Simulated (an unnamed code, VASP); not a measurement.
## Cross-check of GaN between VASP and the unnamed code

Aim: how closely do two programs agree when they are given the same cell, functional and k mesh? The structure shown is the end of the unnamed-code relaxation below.

Calculated with the unnamed code; plane waves, with VASP 6.6.1 beside it; PBEsol.

## 1. Set-up

Symmetry: Fm-3m, No. 225, cubic system. Conventional cell: a = 4.220 Å, b = 4.220 Å, c = 4.220 Å, α = 90.00°, β = 90.00°, γ = 90.00°. Ga has 6 N at 2.11 Å nearest. Nearest to N lie 6 Ga at 2.11 Å. Farther neighbours and most contacts between anions are not listed.

## 2. The unnamed code: relaxation, PBEsol

The unnamed code runs on its PAW soft_1 files.

This run makes the geometry at which the two programs are then compared.

input.yaml reads:

```yaml
crystal:
  lattice:
    - [2.984071, 0.0, 0.0]
    - [0.0, 2.984071, 0.0]
    - [0.0, 0.0, 4.220114]
  atoms:
    - { symbol: Ga, position: [0.0, 0.0, 0.0] }
    - { symbol: Ga, position: [0.5, 0.5, 0.5] }
    - { symbol: "N", position: [0.0, 0.0, 0.5] }
    - { symbol: "N", position: [0.5, 0.5, 0.0] }
kpoints:
  mp_grid: { grid: [9, 9, 7] }
scf:
  occupations: { method: fermi_dirac, width: 0.02 }
hamiltonian:
  xc: pbesol
  pseudopotentials: { kind: paw, paw: { folder: soft_1 }, xc_functional: pbe }
basis:
  ecutwfc: 600
output:
  forces: true
  stress: true
relax:
  f_tol: 0.005
  max_steps: 70
  cell: { stress_tol: 0.02, p_target: 0, fix: [a, b, alpha, beta, gamma] }
```

Started as:

```
> dft run input.yaml --threads 8 --pin off --max-ram 18432MiB --backend cpu --events-out ev --progress --plain --runs-dir out
```

Numbers of over 12 decimals in the logs are rounded to 6 here.

Log:

```text
Engine: dft, aarch64-unknown-linux-gnu
Pseudopotentials: kind: paw
Pseudopotential: Ga, paw, valence charge 13, recommended cutoff 420 eV (normal), soft_1/Ga.paw
Pseudopotential: N, paw, valence charge 5, recommended cutoff 420 eV (normal), soft_1/N.paw
Functional definition: PBEsol
  exchange = pbesol_x
  correlation = pbesol_c
Crystal: 4 atoms, lattice volume = 37.579 Å³
Basis set: ecut = 600 eV, 1245 PW (Γ), exchange–correlation on 48×48×72 points (8 copies of the dense FFT grid, shifted against one another)
Bands: 22, of which v1, the nominal top of the filled ones, is band 18 counted from 1 (17 counted from 0)
Symmetry: 32 space group operations
Space group: Fm-3m (ITA 225), of the structure as read, at distance tolerance 3.3e-5 Å
k-points: 60 of 567
Non-local potential: Ga, projectors of the file, l = 0: 2, l = 1: 2, l = 2: 3, l = 3: 1
Non-local potential: N, projectors of the file, l = 0: 2, l = 1: 2, l = 2: 1
PAW form: soft (Blöchl's): semilocal exchange-correlation on the pseudo side does not see the compensation charge
PAW frozen core: Ga, regenerated for the run's functional, and the local potential with it (the file was generated under x = pbe(κ = 0.804, μ = 0.219515), c = pbe(β = 0.066725))
PAW frozen core: N, regenerated for the run's functional, and the local potential with it (the file was generated under x = pbe(κ = 0.804, μ = 0.219515), c = pbe(β = 0.066725))
PAW one-centre angular grid: Ga, 590 points (default); XC on 64 Gauss nodes
PAW one-centre angular grid: N, 110 points (default); XC on 64 Gauss nodes
Initial density: superposition of atomic densities (chi_scale 0.1, normalization cell, long waves kept (reshape's long-wave potential 0.00 eV rms))
Initial wavefunctions: pseudopotential atomic-orbital guess
Functional: x = pbesol(κ = 0.804, μ = 0.123457), c = pbesol(β = 0.046)
SCF iter   1: F=—  HF=-8244.866690 eV  |F-HF|=—  |Δ(HF+E_count)|=         —  Δρ=1.12e-1  dr2=3.18e0  ethr=3.10e-3  ⟨swp⟩=4.3  Hψ=5146  notcnv=0
preconditioner: auto → none  [insulator: Δε(μ)=1.747 eV  Ē_g=17.110 eV  σ=0.020 eV  W_gap=1.00  n_scr=14 (ndim 8)  ℏωp=36.3 eV  f_vac=0.000  D(μ)=0.00/eV (n_scr^D=0)  ε∞_Penn≈5.5]
SCF iter   2: F=—  HF=-8244.069398 eV  |F-HF|=—  |Δ(HF+E_count)|=   7.97e-1  Δρ=4.64e-2  dr2=3.53e-1  ethr=3.10e-3  ⟨swp⟩=2.1  Hψ=2395  notcnv=0
SCF iter   3: F=—  HF=-8243.999331 eV  |F-HF|=—  |Δ(HF+E_count)|=   7.01e-2  Δρ=1.07e-2  dr2=1.46e-2  ethr=9.80e-4  ⟨swp⟩=2.0  Hψ=1880  notcnv=0
SCF iter   4: F=—  HF=-8243.998399 eV  |F-HF|=—  |Δ(HF+E_count)|=   9.32e-4  Δρ=2.59e-3  dr2=1.53e-3  ethr=4.07e-5  ⟨swp⟩=2.0  Hψ=2618  notcnv=0
SCF iter   5: F=—  HF=-8243.996145 eV  |F-HF|=—  |Δ(HF+E_count)|=   2.25e-3  Δρ=2.45e-4  dr2=7.82e-6  ethr=4.25e-6  ⟨swp⟩=2.0  Hψ=2622  notcnv=0
SCF iter   6: F=—  HF=-8243.996127 eV  |F-HF|=—  |Δ(HF+E_count)|=   1.81e-5  Δρ=7.41e-5  dr2=9.07e-7  ethr=2.17e-8  ⟨swp⟩=2.0  Hψ=2365  notcnv=0
SCF iter   7: F=—  HF=-8243.996124 eV  |F-HF|=—  |Δ(HF+E_count)|=   2.22e-6  Δρ=1.77e-5  dr2=5.16e-8  ethr=2.78e-10  ⟨swp⟩=2.9  Hψ=5642  notcnv=0
SCF iter   8: F=-8243.996124 eV  HF=-8243.996124 eV  |F-HF|=3.80e-9  |Δ(HF+E_count)|=   1.19e-7  Δρ=2.12e-6  dr2=7.13e-10  ethr=1.43e-10  ⟨swp⟩=4.0  Hψ=4662  notcnv=0
SCF 1 converged in 8 iterations: F = -8243.996124 eV  dr2 = 7.13e-10
  greatest PAW one-centre occupation: 0.997 electrons in one spin orbital (limit 2), on the Ga atom at site 1 (counted from 0), in its partial waves of l = 2
relax step   1: F+E_penalty+E_count = -8243.99612427 eV  Δ(F+E_penalty+E_count) = +0.000e0 eV  max|allowed force component| = 9.984e-31 eV/Å  Δτ_max = 0.0000 Å  P = -0.004 GPa  Ω = 37.579 Å³  fix = [a, b, alpha, beta, gamma]  reactions: a +0.000, b +0.000 GPa  (8 SCF iters, dr2 threshold 1.00e-7 eV, accepted)
Initial density: handed on by an earlier stage of this run
Initial wavefunctions: pseudopotential atomic-orbital guess (no wavefunctions were taken with the density)
iter 1 solved again at ethr=2.65e-9 eV; its pass at ethr=3.10e-3 eV (dr2=9.53e-7 eV) is discarded
SCF iter   1: F=—  HF=-8243.996142 eV  |F-HF|=—  |Δ(HF+E_count)|=         —  Δρ=2.62e-6  dr2=9.72e-10  ethr=2.65e-9  ⟨swp⟩=3.0  Hψ=9358  notcnv=0
preconditioner: auto → none  [insulator: Δε(μ)=0.546 eV  Ē_g=17.076 eV  σ=0.020 eV  W_gap=1.00  n_scr=14 (ndim 8)  ℏωp=36.3 eV  f_vac=0.000  D(μ)=0.00/eV (n_scr^D=0)  ε∞_Penn≈5.5]
[...]
SCF iter   3: F=—  HF=-8243.996124 eV  |F-HF|=—  |Δ(HF+E_count)|=  9.09e-11  Δρ=3.32e-7  dr2=1.19e-11  ethr=1.00e-12  ⟨swp⟩=2.0  Hψ=1985  notcnv=0
iter 4 did not close the SCF: its close was put off for the readings that it lacked (scf_convergence_deferred on its scf_iter line)
SCF iter   4: F=-8243.996124 eV  HF=-8243.996124 eV  |F-HF|=1.82e-12  |Δ(HF+E_count)|=    0.00e0  Δρ=5.44e-8  dr2=6.20e-13  ethr=1.00e-12  ⟨swp⟩=1.0  Hψ=1320  notcnv=0
iter 5 did not close the SCF: its close was put off for the readings that it lacked (scf_convergence_deferred on its scf_iter line)
SCF iter   5: F=-8243.996124 eV  HF=-8243.996124 eV  |F-HF|=1.82e-12  |Δ(HF+E_count)|=  1.82e-12  Δρ=1.81e-8  dr2=6.32e-14  ethr=1.00e-12  ⟨swp⟩=1.0  Hψ=1320  notcnv=0
iter 6 did not close the SCF: its close was put off for the readings that it lacked (scf_convergence_deferred on its scf_iter line)
SCF iter   6: F=-8243.996124 eV  HF=-8243.996124 eV  |F-HF|=1.82e-12  |Δ(HF+E_count)|=    0.00e0  Δρ=7.05e-9  dr2=7.60e-15  ethr=1.00e-12  ⟨swp⟩=1.0  Hψ=1320  notcnv=0
iter 7 did not close the SCF: its close was put off for the readings that it lacked (scf_convergence_deferred on its scf_iter line)
SCF iter   7: F=-8243.996124 eV  HF=-8243.996124 eV  |F-HF|=3.64e-12  |Δ(HF+E_count)|=    0.00e0  Δρ=2.05e-10  dr2=5.40e-18  ethr=1.00e-12  ⟨swp⟩=1.0  Hψ=1320  notcnv=0
SCF iter   8: F=-8243.996124 eV  HF=-8243.996124 eV  |F-HF|=0.00e0  |Δ(HF+E_count)|=  1.82e-12  Δρ=1.98e-10  dr2=1.44e-17  ethr=1.00e-12  ⟨swp⟩=1.6  Hψ=2938  notcnv=0
SCF 2 converged in 8 iterations: F = -8243.996124 eV  dr2 = 1.44e-17
relax step   2: F+E_penalty+E_count = -8243.99612427 eV  Δ(F+E_penalty+E_count) = -2.250e-9 eV  max|allowed force component| = 1.405e-30 eV/Å  Δτ_max = 0.0000 Å  P = -0.004 GPa  Ω = 37.579 Å³  fix = [a, b, alpha, beta, gamma]  reactions: a +0.000, b +0.000 GPa  stress off target by 1.15e-2 GPa on what of the cell is left free  SCF on the basis re-selected at this cell (its energy is not comparable with the rows above)  (8 SCF iters)
basis re-selected at this cell: Δ(F+E_penalty+E_count) = -2.250e-9 eV, ΔP = +0.000 GPa vs the last step (what re-selecting the basis moved, of the pressure what is left beyond the Pulay correction that the steps carried, after the strain that the cell walked since its last selection, with what the two solves' SCF thresholds leave and, on support functions, any second-order correction that the steps lacked; it is no m [...]
SCF converged after 8 iterations
Free energy (F): -8243.996124 eV
Harris-Foulkes:  -8243.996124 eV  (|F-HF|=0.00e0)
Internal energy: -8243.996124 eV  (E = F + TS)
E sigma→0 (E₀):  -8243.996124 eV
Fermi energy:    13.415198 eV
--- Per-component energies (eV) ---
  E_band       = 92.880739
  E_kinetic    = 482.795696
  E_local      = -2253.021382  (includes V_loc(G=0)·N_el)
  E_nonlocal   = -103.552443
  E_hartree    = 1555.560346
  E_xc         = -242.803923
  E_vxc        = -261.887431  (∫ρ·V_xc dr)
  E_paw        = -4166.395270  (= ΣΔE_a)
  E_vpaw       = -882.574404  (= ΣTr[D̂ρ^β])
  E_aug_tail   = 0.000013  (compensation charges beyond the density's cutoff)
  E_ewald      = -3518.361316
  E_core_change = 1.782156  (= ΣΔE_core)
  E_smearing   = -0.000000  (= −TS)
  E_closure    = 0.000000  (closes the sum)
  Σ components = -8243.996124   (vs F -8243.996124, Δ=0.00e0)
--- Forces (eV/Å), atoms counted from 1 ---
  atom   1  Ga     0.00000000    -0.00000000    -0.00000000
  atom   2  Ga     0.00000000     0.00000000     0.00000000
  atom   3  N      0.00000000     0.00000000     0.00000000
  atom   4  N      0.00000000    -0.00000000     0.00000000
  max |Σ_I F_I| component: 8.38e-30 eV/Å
--- Stress (GPa, compression-positive) ---
        0.000181       0.000000       0.000000
        0.000000       0.000181       0.000000
        0.000000       0.000000      -0.011489
  P = ⅓ Tr σ = -0.0037 GPa (-0.037 kbar)
--- Relaxed structure (1 steps of the walk, 1 accepted, 1 SCFs on fresh bases) ---
  F+E_penalty+E_count = -8243.99612427 eV   max|allowed force component| = 1.405e-30 eV/Å   (the final SCF, on the basis selected at the relaxed cell)
  cell:  # Å, volume = 37.5788 Å³
    - [2.984071, 0.0, 0.0]
    - [0.0, 2.984071, 0.0]
    - [0.0, 0.0, 4.220114]
  atoms:
    - { symbol: Ga, position: [0.0, 0.0, 0.0] }
    - { symbol: Ga, position: [0.5, 0.5, 0.500000] }
    - { symbol: N, position: [0.0, 0.0, 0.500000] }
    - { symbol: N, position: [0.5, 0.5, 0.0] }
```

Together with a second run for the bands (not shown), it took 2.8 s on 8 threads of Arm Neoverse V1, shared host.

## 3. VASP: single point, PBEsol, pair 1

The same cell, functional, mesh and smearing now go to VASP, with its own data sets.

Lines of VASP's logs that name or quote its potential files are left out.

INCAR reads:

```
SYSTEM = GaN
PREC = Accurate
ENCUT = 600
EDIFF = 1E-06
NELM = 120
ISMEAR = -1
SIGMA = 0.02
LREAL = .FALSE.
ALGO = Normal
GGA = PS
NBANDS = 24
LORBIT = 11
LWAVE = .FALSE.
LCHARG = .FALSE.
ISIF = 2
LASPH = .TRUE.
GGA_COMPAT = .FALSE.
EFERMI = MIDGAP
KPAR = 2
```

POSCAR reads:

```
GaN
1.0
    2.9840710000      0.0000000000      0.0000000000
    0.0000000000      2.9840710000      0.0000000000
    0.0000000000      0.0000000000      4.2201140000
Ga N
2 2
Direct
    0.0000000000      0.0000000000      0.0000000000
    0.5000000000      0.5000000000      0.5000000000
    0.0000000000      0.0000000000      0.5000000000
    0.5000000000      0.5000000000      0.0000000000
```

KPOINTS reads:

```
Automatic mesh
0
Gamma
9 9 7
0 0 0
```

The projector-augmented-wave data sets are Ga_d and N (PBE family, release 64).

Started as:

```
> mpirun -np 2 vasp_std
```

Log:

```text
[banner, memory and clock lines left out]
running    2 mpi-ranks, on    1 nodes
 distrk:  each k-point on    1 cores,    2 groups
 distr:  one band on    1 cores,    1 groups

 POSCAR found type information on POSCAR GaN
 POSCAR found :  2 types and       4 ions
|                                                                             |
|               ----> ADVICE to this user running VASP <----                  |
|                                                                             |
|     You enforced a specific xc type in the INCAR file but a different       |
|     [... a line on the potential file left out ...]
|     I HOPE YOU KNOW WHAT YOU ARE DOING!                                     |
|                                                                             |

 LDA part: xc-table for (Slater+PW92), standard interpolation
 POSCAR, INCAR and KPOINTS ok, starting setup
 FFT: planning ... GRIDC
 FFT: planning ... GRID_SOFT
 FFT: planning ... GRID
 WAVECAR not read
 entering main loop
       N       E                     dE             d eps       ncg     rms          rms(c)
DAV:   1     0.260212843510E+03    0.26021E+03   -0.19772E+04  3288   0.314E+03
DAV:   2     0.262900617373E+01   -0.25758E+03   -0.24717E+03  3136   0.531E+02
DAV:   3    -0.268250625868E+02   -0.29454E+02   -0.29210E+02  3248   0.145E+02
DAV:   4    -0.277639005518E+02   -0.93884E+00   -0.93558E+00  3768   0.280E+01
DAV:   5    -0.277800187210E+02   -0.16118E-01   -0.16109E-01  3336   0.345E+00    0.965E+00
DAV:   6    -0.245209238441E+02    0.32591E+01   -0.91630E+00  5056   0.535E+01    0.281E+00
DAV:   7    -0.245677552486E+02   -0.46831E-01   -0.13247E+00  3000   0.843E+00    0.230E+00
DAV:   8    -0.245414477014E+02    0.26308E-01   -0.19733E-01  4736   0.645E+00    0.844E-01
DAV:   9    -0.245229904237E+02    0.18457E-01   -0.67470E-02  4888   0.481E+00    0.184E-01
DAV:  10    -0.245234729973E+02   -0.48257E-03   -0.41598E-03  3160   0.505E-01    0.317E-02
DAV:  11    -0.245234715614E+02    0.14359E-05   -0.19538E-04  4584   0.290E-01    0.114E-02
DAV:  12    -0.245234718387E+02   -0.27729E-06   -0.18086E-05  4056   0.605E-02    0.589E-03
DAV:  13    -0.245234720883E+02   -0.24959E-06   -0.40328E-06  3544   0.334E-02
   1 F= -.24523472E+02 E0= -.24523472E+02  d E =-.710414E-08
```

From OUTCAR (step 3):

```text
ion  position               nearest neighbor table
   1  0.000  0.000  0.000-   4 2.11   4 2.11   4 2.11   4 2.11   3 2.11   3 2.11
   2  0.500  0.500  0.500-   3 2.11   3 2.11   3 2.11   3 2.11   4 2.11   4 2.11
   3  0.000  0.000  0.500-   2 2.11   2 2.11   2 2.11   2 2.11   1 2.11   1 2.11
   4  0.500  0.500  0.000-   1 2.11   1 2.11   1 2.11   1 2.11   2 2.11   2 2.11

  LATTYP: Found a simple tetragonal cell.
 ALAT       =     2.9840710000
 C/A-ratio  =     1.4142136698

 Subroutine GETGRP returns: Found 16 space group operations
 (whereof 16 operations were pure point group operations)

The static configuration has the point symmetry D_4h.

 Found     60 irreducible k-points:

   k-points           NKPTS =     60   k-points in BZ     NKDIM =     60   number of bands    NBANDS=     24

   dimension x,y,z NGX =    24 NGY =   24 NGZ =   36
   dimension x,y,z NGXF=    48 NGYF=   48 NGZF=   72

   ENCUT  =  600.0 eV  44.10 Ry    6.64 a.u.   5.96  5.96  8.43*2*pi/ulx,y,z

   NELECT =      36.0000    total number of electrons

 k-points in reciprocal lattice and weights: Automatic mesh
   0.00000000  0.00000000  0.00000000       0.002
   0.11111111  0.00000000  0.00000000       0.007
   0.22222222  0.00000000  0.00000000       0.007
   0.33333333  0.00000000  0.00000000       0.007
   0.44444444  0.00000000  0.00000000       0.007
   0.11111111  0.11111111  0.00000000       0.007
   0.22222222  0.11111111  0.00000000       0.014
   0.33333333  0.11111111  0.00000000       0.014
   0.44444444  0.11111111  0.00000000       0.014
[...]
0.44444444  0.33333333  0.42857143       0.028
   0.44444444  0.44444444  0.42857143       0.014

 average (electrostatic) potential at core
       1 -61.4314       2 -61.4314       3 -59.6640       4 -59.6640

 E-fermi :   8.1209

 k-point     1 :       0.0000    0.0000    0.0000
  band No.  band energies     occupation
    ...
     14       4.7331      2.00000
     15       4.7331      2.00000
     16       7.3037      2.00000
     17       7.3038      2.00000
     18       7.3038      2.00000
     19       8.3726      0.00001
     20      10.1171      0.00000
     21      15.5165      0.00000
     22      19.7282      0.00000
     23      22.3065      0.00000
    ...

 k-point     2 :       0.1111    0.0000    0.0000
  band No.  band energies     occupation
    ...
     14       3.7794      2.00000
     15       4.9327      2.00000
     16       6.3732      2.00000
     17       7.1374      2.00000
     18       7.4079      2.00000
     19       9.2423      0.00000
     20      10.9614      0.00000
     21      15.9074      0.00000
     22      19.5620      0.00000
     23      20.4437      0.00000
    ...

 k-point     3 :       0.2222    0.0000    0.0000
  band No.  band energies     occupation
    ...
     14       2.3105      2.00000
     15       4.7929      2.00000
     16       5.4905      2.00000
     17       6.6161      2.00000
     18       7.6530      2.00000
     19      10.6284      0.00000
     20      12.3281      0.00000
     21      16.6290      0.00000
     22      18.7067      0.00000
     23      19.1097      0.00000
    ...

  Total        0.0404375      0.0404375      0.0379687      0.0000000      0.0000000      0.0000000
  in kB        1.7240581      1.7240581      1.6188036      0.0000000      0.0000000      0.0000000
  external PRESSURE =       1.6889733 kB  Pullay stress =       0.0000000 kB

  energy-cutoff  :      600.00
  volume of cell :       37.58
      direct lattice vectors                 reciprocal lattice vectors
     2.984071000  0.000000000  0.000000000     0.335112670  0.000000000  0.000000000
     0.000000000  2.984071000  0.000000000     0.000000000  0.335112670  0.000000000
     0.000000000  0.000000000  4.220114000     0.000000000  0.000000000  0.236960423

 POSITION                                       TOTAL-FORCE (eV/Angst)
 -----------------------------------------------------------------------------------
      0.00000      0.00000      0.00000         0.000000     -0.000000      0.000000
      1.49204      1.49204      2.11006        -0.000000     -0.000000     -0.000000
      0.00000      0.00000      2.11006         0.000000     -0.000000      0.000000
      1.49204      1.49204      0.00000         0.000000      0.000000      0.000000
 -----------------------------------------------------------------------------------
    total drift:                                0.000000      0.000000     -0.000000

  FREE ENERGIE OF THE ION-ELECTRON SYSTEM (eV)
  ---------------------------------------------------
  free  energy   TOTEN  =       -24.5234720883 eV

  energy  without entropy=      -24.5234720812  energy(sigma->0) =      -24.52347208

 total charge
# of ion       s       p       d       tot
------------------------------------------
    1        0.719   0.751  10.201  11.671
    2        0.719   0.751  10.201  11.671
    3        1.232   2.472   0.000   3.704
    4        1.232   2.472   0.000   3.704
--------------------------------------------------
tot          3.902   6.446  20.402  30.750

[... 3 further parts left out ...]
```

The run ends at a pressure of 0.17 GPa.

## 4. Differences

Known differences besides the potentials themselves: the unnamed code makes its cores anew for this functional, VASP keeps those of its PBE data sets; the unnamed code's pressure holds a Pulay correction, VASP's none. Total energies have different zeros and are not compared.

Both answers:

| quantity | unnamed code | VASP | difference |
| --- | --- | --- | --- |
| pressure (GPa) | 0.00 | 0.17 | -0.17 |
| gap on the k mesh (eV) | 0.546 | 0.535 | +0.011 |

A gap on the mesh is an upper bound, since the band edges may lie between its points.

## 5. The unnamed code: relaxation, PBEsol

This run makes the geometry at which the two programs are then compared. The cell compared in this pair holds 37.18 Å³, against 37.58 Å³ for the pair before.

The structure compared here is the end of the unnamed-code relaxation.

Changes to input.yaml since step 2:

```diff
@@ -2,5 +2,5 @@
   lattice:
-    - [2.984071, 0.0, 0.0]
-    - [0.0, 2.984071, 0.0]
-    - [0.0, 0.0, 4.220114]
+    - [2.95423029, 0.0, 0.0]
+    - [0.0, 2.95423029, 0.0]
+    - [0.0, 0.0, 4.245434684]
   atoms:
```

Started as:

```
> dft run input.yaml --threads 8 --pin off --max-ram 18432MiB --backend cpu --events-out ev --progress --plain --runs-dir out
```

Log:

```text
[...]
Crystal: 4 atoms, lattice volume = 37.052 Å³
Basis set: ecut = 600 eV, 1245 PW (Γ), exchange–correlation on 48×48×72 points (8 copies of the dense FFT grid, shifted against one another)
Bands: 22, of which v1, the nominal top of the filled ones, is band 18 counted from 1 (17 counted from 0)
Symmetry: 32 space group operations
[...]
k-points: 60 of 567
[...]
0.000000       0.000000       0.017515
  P = ⅓ Tr σ = 2.6580 GPa (26.580 kbar)
--- Relaxed structure (3 steps of the walk, 3 accepted, 1 SCFs on fresh bases) ---
[...]
cell:  # Å, volume = 37.1841 Å³
    - [2.95423029, 0, 0.0]
    - [0, 2.95423029, 0.0]
    - [0.0, 0.0, 4.260575]
  atoms:
    - { symbol: Ga, position: [0, 0, 0] }
    - { symbol: Ga, position: [0.5, 0.5, 0.5] }
    - { symbol: N, position: [0, 0, 0.5] }
    - { symbol: N, position: [0.5, 0.5, 0] }
[key lines of the parts left out:]
SCF converged after 8 iterations
Free energy (F): -8243.987018 eV
Fermi energy:    13.710508 eV
```

Together with a second run for the bands (not shown), it took 3.9 s on 8 threads of Arm Neoverse V1, shared host.

(Part 1 of 2 ends here.)

[Lines on the potential files, build, host, timing and source positions are cut from VASP's logs without a mark.]

[Logs are printed without paths, hosts, clocks, repeated set-up lines and the standing remarks that a program may print on its own settings, such as how far it seeks lower states.]

[Hosts, paths, dates, database ids (printed as entryN), source tags and the programs' standing remarks are cut or masked in the printed files.]

[VASP runs that did not converge can be left out without a line of their own.]
